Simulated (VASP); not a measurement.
Level of theory: r2SCAN meta-GGA, VASP's PBE PAW potentials (set 64) (plane waves; VASP).

The input files of a VASP run:

### POSCAR
```
NbN
1
    2.9255681492     0.0000000000     0.0000000000
   -1.4627840746     2.5336164701     0.0000000000
    0.0000000000     0.0000000000     5.8480405424
Nb N
2 2
Direct
  0.0000000000   0.0000000000   0.5000000000
  0.0000000000   0.0000000000   0.0000000000
  0.6666670000   0.3333330000   0.2500000000
  0.3333330000   0.6666670000   0.7500000000
```

**KPOINTS**
```
Automatic mesh
0
Gamma
11 11 5
0 0 0
```

INCAR:
```
SYSTEM = NbN
PREC = Accurate
ENCUT = 520
EDIFF = 1E-6
NELM = 100
ALGO = Normal
LREAL = .FALSE.
LASPH = .TRUE.
ISMEAR = 1
SIGMA = 0.1
METAGGA = R2SCAN
LMIXTAU = .TRUE.
LMAXMIX = 4
LWAVE = .FALSE.
LCHARG = .FALSE.
IBRION = 2
ISIF = 3
NSW = 60
EDIFFG = -0.02
```

POTCAR, in this order: Nb_sv N (PBE.64 set). Program: vasp_std.

Question: What will the output report for the number of irreducible k-points (NKPTS), number of bands (NBANDS), largest plane-wave count, number of space-group operations, FFT grid (NGX, NGY, NGZ)?

Answer: 
| Item | Value |
|---|---|
| number of irreducible k-points (NKPTS) | 48 |
| number of bands (NBANDS) | 22 |
| largest plane-wave count | 1191 |
| number of space-group operations | 24 |
| FFT grid (NGX, NGY, NGZ) | 24 × 24 × 48 |

The structure comes from a computed database's NbN entry (P6_3/mmc); how it stands against other phases isn't given here. It was relaxed first. The start is the result of an earlier pass.
